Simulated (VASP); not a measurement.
# GaH₂SOF: constrained RPA: how the levels kept from screening move one pair's Coulomb integrals

GaH₂SOF, molecule in box, 6 atoms in the cell. PBE, constrained RPA for the effective Coulomb interaction; PAW potentials O_GW, Ga_d_GW, F_GW, S_GW, H_GW (PBE set).

Room added around the molecule (Å): 8; Target states: HOMO and LUMO; Empty bands asked for: 394; Cutoff of the response function (eV): 80.

## Input

INCAR.step1:
```
ENCUT = 490
PREC = Accurate
ISMEAR = -1
SIGMA = 0.02
LASPH = True
EDIFF = 1E-7
GGA = PE
ALGO = Normal
NELM = 150
LWAVE = True
LCHARG = False
```

INCAR.step2, as INCAR.step1 but for:
```
- NELM = 150
+ NELM = 40
+ NELMIN = 12
+ NBANDS = 411
+ LOPTICS = True
```

INCAR.step3:
```
ENCUT = 490
PREC = Accurate
ISMEAR = -1
SIGMA = 0.02
LASPH = True
GGA = PE
ALGO = CRPA
NBANDS = 412
ENCUTGW = 80
PRECFOCK = Fast
LOCALIZED_BASIS = BLOCH
LWAVE = False
LCHARG = False
NTARGET_STATES = 17 18
```

INCAR.step4, as INCAR.step3 but for:
```
+ NCRPA_BANDS = 17 18
```

INCAR.step5 to INCAR.step6 change the same tag again: NCRPA_BANDS = 15 16 17 18 19, 15 16 17 18 19 20.

KPOINTS:
```
k-points
0
Gamma
  1 1 1
```

POSCAR:
```
GaH2SOF
1.0
   10.8300000000      0.0000000000      0.0000000000
    0.0000000000     10.7800000000      0.0000000000
    0.0000000000      0.0000000000     11.2300000000
O Ga F S H
1 1 1 1 2
Direct
    0.6237442300      0.4914285700      0.4084149600
    0.5543351700      0.4744805200      0.5500890500
    0.6304663000      0.3711966600      0.6439804100
    0.3894783000      0.5645176200      0.6203205700
    0.5820544800      0.5478942500      0.3560195900
    0.3695337000      0.6288033400      0.5195903800
```

Commands (each step's output is kept before the next begins):
```
cat potpaw_PBE.64/O_GW/POTCAR potpaw_PBE.64/Ga_d_GW/POTCAR potpaw_PBE.64/F_GW/POTCAR potpaw_PBE.64/S_GW/POTCAR potpaw_PBE.64/H_GW/POTCAR > POTCAR
cp INCAR.step1 INCAR
mpirun -np 4 vasp_std > vasp.out
cp INCAR.step2 INCAR
mpirun -np 4 vasp_std > vasp.out
cp INCAR.step3 INCAR
mpirun -np 4 vasp_std > vasp.out
rm WFULL*.tmp
cp INCAR.step4 INCAR
mpirun -np 4 vasp_std > vasp.out
rm WFULL*.tmp
cp INCAR.step5 INCAR
mpirun -np 4 vasp_std > vasp.out
rm WFULL*.tmp
cp INCAR.step6 INCAR
mpirun -np 4 vasp_std > vasp.out
```

## Result

- Smallest screened Coulomb mean in the table (eV): 6.29
- Largest (eV): 6.43

The same integrals with different levels kept from screening:

| Transitions left out of the screening | Number of target states | Screened Coulomb mean (eV) | Screened exchange between states (eV) | Bare exchange between states (eV) |
|---|---|---|---|---|
| nothing | 2 | 6.29 | 0.13 | 0.18 |
| HOMO and LUMO (bands 17 to 18) | 2 | 6.29 | 0.14 | 0.18 |
| HOMO-2 to LUMO+1 (bands 15 to 19) | 2 | 6.42 | 0.14 | 0.18 |
| HOMO-2 to LUMO+2 (bands 15 to 20) | 2 | 6.43 | 0.14 | 0.18 |

Target levels:

| Band | Energy (eV) | Occupation |
|---|---|---|
| 17 | -6.60 | 1.00 |
| 18 | -2.09 | 0.00 |

VASP 6.6.1 took 214 s on 4 cores (Intel Xeon 6975P-C (Granite Rapids)), a shared host.
